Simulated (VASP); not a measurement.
# MnSb (NiAs prototype) (P6_3/mmc) in VASP: single point with PBE+U

Aim: the single point of MnSb (NiAs prototype) with PBE+U.

Everything below comes from runs of VASP 6.6.1. Logs are shortened: lines on timing, memory, paths and dates and some standing lists are left out, and cuts for length are marked.

## Step 1: The cell of the first run

The structure is hexagonal, space group P6_3/mmc (No. 194). Conventional cell: a = 4.194 Å, b = 4.194 Å, c = 6.062 Å, α = 90.00°, β = 90.00°, γ = 120.00°. Mn (site symmetry -3m) has 6 Sb at 2.86 Å and 2 Mn at 3.03 Å within 3.8 Å. Sb (site symmetry -6m2) has 6 Mn at 2.86 Å within 3.8 Å.

## Step 2: Single point, PBE+U, collinear spin, antiferromagnetic start

Input file INCAR:

```
SYSTEM = MnSb
ALGO     = Normal         ! electronic algorithm
EDIFF    = 1E-6           ! SCF threshold, eV
ENCUT    = 520            ! plane-wave cutoff, eV
GGA      = PE             ! functional
ISIF     = 2              ! what is computed and relaxed
ISMEAR   = -1             ! smearing method
ISPIN    = 2              ! spin polarisation
KPAR     = 4            
LASPH    = .TRUE.         ! aspherical terms in the spheres
LCHARG   = .TRUE.         ! write CHGCAR
LDAU     = .TRUE.         ! DFT+U
LDAUJ    = 0 0          
LDAUL    = 2 -1           ! shell
LDAUPRINT= 1            
LDAUTYPE = 2            
LDAUU    = 3 0            ! U, eV
LMAXMIX  = 4              ! l up to which the mixer works
LORBIT   = 11             ! projections on sites
LREAL    = .FALSE.        ! projectors in reciprocal space
LVHAR    = .TRUE.       
LWAVE    = .FALSE.        ! write WAVECAR
MAGMOM   = 4.58 -4.58 -4.58 4.58 0 0 0 0 ! initial moments
NBANDS   = 50             ! bands
NELM     = 150            ! most SCF steps
PREC     = Accurate       ! precision mode
SIGMA    = 0.1            ! smearing width, eV
```

Input file KPOINTS:

```
k-points
0
G
  8 6 5
  0 0 0
```

Input file POSCAR:

```
MnSb
1.0
   -4.1941977520      0.0000000000      0.0000000000
    0.0000000000      0.0000000000     -6.0624933290
    0.0000000000     -7.2645636040      0.0000000000
Mn Sb
4 4
Direct
    0.5000000000      0.0000000000      0.5000000000
    0.0000000000      0.0000000000      0.0000000000
    0.5000000000      0.5000000000      0.5000000000
    0.0000000000      0.5000000000      0.0000000000
    0.5000000010      0.7500000000      0.1666666660
    0.0000000000      0.7500000000      0.6666666660
    0.0000000000      0.2500000000      0.3333333340
    0.4999999990      0.2500000000      0.8333333340
```

Potentials or basis: VASP PAW PBE potentials, release 64 (Mn_pv, Sb).

The run is started by

```bash
> cat potpaw_PBE.64/Mn_pv/POTCAR potpaw_PBE.64/Sb/POTCAR > POTCAR
> mpirun -np 4 vasp_std > vasp.out
```

OUTCAR:

```text
SYSTEM = MnSb
   EDIFF = 1E-6
   ENCUT = 520
   GGA = PE
   ISIF = 2
   ISMEAR = -1
   ISPIN = 2
   LASPH = .TRUE.
   LORBIT = 11
   LREAL = .FALSE.
   NELM = 150
   PREC = Accurate

 ion  position               nearest neighbor table
   1  0.500  0.000  0.500-   6 2.86   7 2.86   6 2.86   7 2.86   5 2.86   8 2.86   3 3.03   3 3.03

   2  0.000  0.000  0.000-   5 2.86   8 2.86   5 2.86   8 2.86   6 2.86   7 2.86   4 3.03   4 3.03

   3  0.500  0.500  0.500-   6 2.86   7 2.86   6 2.86   7 2.86   5 2.86   8 2.86   1 3.03   1 3.03

   4  0.000  0.500  0.000-   5 2.86   8 2.86   5 2.86   8 2.86   6 2.86   7 2.86   2 3.03   2 3.03

   5  0.500  0.750  0.167-   2 2.86   4 2.86   2 2.86   4 2.86   3 2.86   1 2.86
   6  0.000  0.750  0.667-   1 2.86   3 2.86   1 2.86   3 2.86   2 2.86   4 2.86
   7  0.000  0.250  0.333-   1 2.86   3 2.86   1 2.86   3 2.86   2 2.86   4 2.86
   8  0.500  0.250  0.833-   2 2.86   4 2.86   2 2.86   4 2.86   3 2.86   1 2.86

  LATTYP: Found a simple orthorhombic cell.
 ALAT       =     4.1941977520
 B/A-ratio  =     1.4454476607
 C/A-ratio  =     1.7320508077

  Lattice vectors:

 A1 = (  -4.1941977520,   0.0000000000,   0.0000000000)
 A2 = (   0.0000000000,   0.0000000000,  -6.0624933290)
 A3 = (   0.0000000000,  -7.2645636040,   0.0000000000)

Analysis of symmetry for initial positions (statically):
=====================================================================
 Subroutine PRICEL returns following result:

  LATTYP: Found a hexagonal cell.
 ALAT       =     4.1941977522
 C/A-ratio  =     1.4454476606
[... 12 lines left out ...]
 Subroutine GETGRP returns: Found  8 space group operations
 (whereof  4 operations were pure point group operations)
 out of a pool of  8 trial point group operations.

The static configuration has the point symmetry C_2h.
 The point group associated with its full space group is D_2h.

Analysis of symmetry for dynamics (positions and initial velocities):
=====================================================================
 Subroutine PRICEL returns following result:

  LATTYP: Found a hexagonal cell.
 ALAT       =     4.1941977522
 C/A-ratio  =     1.4454476606
[... 12 lines left out ...]
 Subroutine GETGRP returns: Found  8 space group operations
 (whereof  4 operations were pure point group operations)
 out of a pool of  8 trial point group operations.

The dynamic configuration has the point symmetry C_2h.
 The point group associated with its full space group is D_2h.
[... 303 lines left out ...]
  o =  0.9183  v = -0.8387  0.0000  0.0000  0.5447  0.0000  0.0000  0.0000  0.0000  0.0000  0.0000      0.0000  0.0000  0.0000  0.0000  0.0000  0.0000  0.0000  0.0000  0.0000  0.0000

 number of electron      72.0000049 magnetization      -0.0000000

 Free energy of the ion-electron system (eV)
  ---------------------------------------------------
  ext. energy  EPLUGINS =         0.00000000
  ---------------------------------------------------
  free energy    TOTEN  =       -46.02254532 eV

  energy without entropy =      -45.89227181  energy(sigma->0) =      -45.95740856

 E-fermi :   7.0185     XC(G=0): -10.2752

 val. band max:        7.0063100228   @ k =   0.2500   0.0000   0.0000
 cond. band min:       7.0238671756   @ k =   0.0000   0.0000   0.4000
 fundamental gap:      0.0175571527
 Fermi energy:         7.0185232304

 spin component 1

 k-point     1 :       0.0000    0.0000    0.0000
  band No.  band energies     occupation
      1     -43.5951      1.00000
      2     -43.5950      1.00000
      3     -43.5828      1.00000
      4     -43.5827      1.00000
      5     -43.5426      1.00000
      6     -43.5426      1.00000
[... 2441 lines left out ...]
     47       9.8894      0.00000
     48      10.0203      0.00000

 [... further k-points ...]

 [bands above 48 left out]

------------------------ aborting loop because EDIFF is reached ----------------------------------------

  FORCE on cell =-STRESS in cart. coord.  units (eV):
  Direction    XX          YY          ZZ          XY          YZ          ZX
  --------------------------------------------------------------------------------------
  -------------------------------------------------------------------------------------
  Total        1.6375867      2.0264418      0.5278111      0.0000000     -0.0000000      0.0000000
  in kB       14.2038208     17.5766061      4.5780376      0.0000000     -0.0000000      0.0000000
  external PRESSURE =      12.1194882 kB  Pullay stress =       0.0000000 kB

 VOLUME and BASIS-vectors are now :
 -----------------------------------------------------------------------------
  energy-cutoff  :      520.00
  volume of cell :      184.72
      direct lattice vectors                 reciprocal lattice vectors
    -4.194197752  0.000000000  0.000000000    -0.238424619  0.000000000  0.000000000
     0.000000000  0.000000000 -6.062493329     0.000000000  0.000000000 -0.164948635
     0.000000000 -7.264563604  0.000000000     0.000000000 -0.137654518  0.000000000

 POSITION                                       TOTAL-FORCE (eV/Angst)
 -----------------------------------------------------------------------------------
     -2.09710     -3.63228      0.00000         0.000000     -0.000000     -0.000000
      0.00000      0.00000      0.00000         0.000000     -0.000000     -0.000000
     -2.09710     -3.63228     -3.03125         0.000000      0.000000      0.000000
      0.00000      0.00000     -3.03125         0.000000      0.000000      0.000000
     -2.09710     -1.21076     -4.54687         0.000000     -0.105736      0.000000
      0.00000     -4.84304     -4.54687         0.000000     -0.105736      0.000000
      0.00000     -2.42152     -1.51562        -0.000000      0.105736      0.000000
     -2.09710     -6.05380     -1.51562        -0.000000      0.105736     -0.000000
 -----------------------------------------------------------------------------------
    total drift:                               -0.000000      0.000000     -0.000000

  FREE ENERGIE OF THE ION-ELECTRON SYSTEM (eV)
  ---------------------------------------------------
  free  energy   TOTEN  =       -46.0225453168 eV

  energy  without entropy=      -45.8922718122  energy(sigma->0) =      -45.95740856

 total charge

# of ion       s       p       d       tot
------------------------------------------
    1        0.271   6.203   4.929  11.403
    2        0.271   6.203   4.929  11.403
    3        0.271   6.203   4.929  11.403
    4        0.271   6.203   4.929  11.403
    5        1.153   1.285   0.029   2.467
    6        1.153   1.285   0.029   2.467
    7        1.153   1.285   0.029   2.467
    8        1.153   1.285   0.029   2.467
--------------------------------------------------
tot          5.697  29.952  19.830  55.480

 magnetization (x)

# of ion       s       p       d       tot
------------------------------------------
    1        0.046   0.034   4.071   4.152
    2       -0.046  -0.034  -4.071  -4.152
    3       -0.046  -0.034  -4.071  -4.152
    4        0.046   0.034   4.071   4.152
    5        0.000   0.000   0.000   0.000
    6        0.000   0.000   0.000   0.000
    7        0.000   0.000   0.000   0.000
    8        0.000   0.000   0.000   0.000
--------------------------------------------------
tot          0.000   0.000   0.000   0.000
```

OSZICAR:

```text
N       E                     dE             d eps       ncg     rms          rms(c)
DAV:   1     0.718896554238E+03    0.71890E+03   -0.37116E+04 14000   0.143E+03
DAV:   2     0.958094253282E+01   -0.70932E+03   -0.67943E+03 12808   0.403E+02
DAV:   3    -0.445214094513E+02   -0.54102E+02   -0.52107E+02 14618   0.117E+02
DAV:   4    -0.464924713396E+02   -0.19711E+01   -0.19570E+01 14074   0.202E+01
DAV:   5    -0.465272968087E+02   -0.34825E-01   -0.34805E-01 14498   0.336E+00    0.191E+01
DAV:   6    -0.462087941111E+02    0.31850E+00   -0.44513E+01 14186   0.588E+01    0.239E+01
DAV:   7    -0.459493813345E+02    0.25941E+00   -0.91441E+00 13520   0.245E+01    0.900E+00
DAV:   8    -0.460169863455E+02   -0.67605E-01   -0.90606E-01 14674   0.551E+00    0.513E+00
DAV:   9    -0.459696532454E+02    0.47333E-01   -0.14857E-01 14648   0.324E+00    0.226E+00
DAV:  10    -0.460112265720E+02   -0.41573E-01   -0.35860E-02 14230   0.149E+00    0.119E+00
DAV:  11    -0.460203964502E+02   -0.91699E-02   -0.10857E-02 14956   0.588E-01    0.473E-01
DAV:  12    -0.460218949101E+02   -0.14985E-02   -0.12390E-03 14360   0.186E-01    0.307E-01
DAV:  13    -0.460225189618E+02   -0.62405E-03   -0.64125E-04 14898   0.172E-01    0.805E-02
DAV:  14    -0.460225413883E+02   -0.22426E-04   -0.15532E-04 13132   0.626E-02    0.304E-02
DAV:  15    -0.460225449308E+02   -0.35425E-05   -0.13808E-05 11994   0.309E-02    0.143E-02
DAV:  16    -0.460225453168E+02   -0.38607E-06   -0.24951E-06  9898   0.951E-03
   1 F= -.46022545E+02 E0= -.45957409E+02  d E =-.130274E+00  mag=    -0.0000
```

Wall time 3.4 min (4 MPI ranks of Intel Xeon 6975P-C (Granite Rapids), shared host); peak memory 0.86 GiB.

Results:

| Item | Value |
| --- | --- |
| Free energy | -46.0225 eV |
| Pressure | 1.2 GPa |
| Largest force | 0.106 eV/Å |
| Band gap on the k mesh | zero (filled and empty bands overlap) |
| Net moment | 0.00 μB per cell |
| Site moments | Mn +4.15, -4.15; Sb +0.00 μB |
| Valence electrons inside the program's atomic spheres | Mn 11.40; Sb 2.47 |

Forces on the atoms (eV/Å):
```
Mn   0.000  0.000  0.000
Mn   0.000  0.000  0.000
Mn   0.000  0.000  0.000
Mn   0.000  0.000  0.000
Sb   0.000 -0.106  0.000
Sb   0.000 -0.106  0.000
Sb   0.000  0.106  0.000
Sb   0.000  0.106  0.000
```

Stress tensor (GPa, compression positive):
```
1.42 0.00 0.00
0.00 1.76 0.00
0.00 0.00 0.46
```

Eigenvalues of the final occupation matrices:
```tsv
site	spin	trace	eigenvalues
site 1 d	1	4.51	0.88 0.89 0.90 0.92 0.92
site 1 d	2	0.43	0.02 0.02 0.05 0.16 0.17
site 2 d	1	0.43	0.02 0.02 0.05 0.16 0.17
site 2 d	2	4.51	0.88 0.89 0.90 0.92 0.92
site 3 d	1	0.43	0.02 0.02 0.05 0.16 0.17
site 3 d	2	4.51	0.88 0.89 0.90 0.92 0.92
site 4 d	1	4.51	0.88 0.89 0.90 0.92 0.92
site 4 d	2	0.43	0.02 0.02 0.05 0.16 0.17
```

Caveat: spin-orbit coupling is left out, which moves the levels of the heavy elements; the U is typed as a test and isn't derived for this compound. The state reached can hang on the start; a lower one may exist.
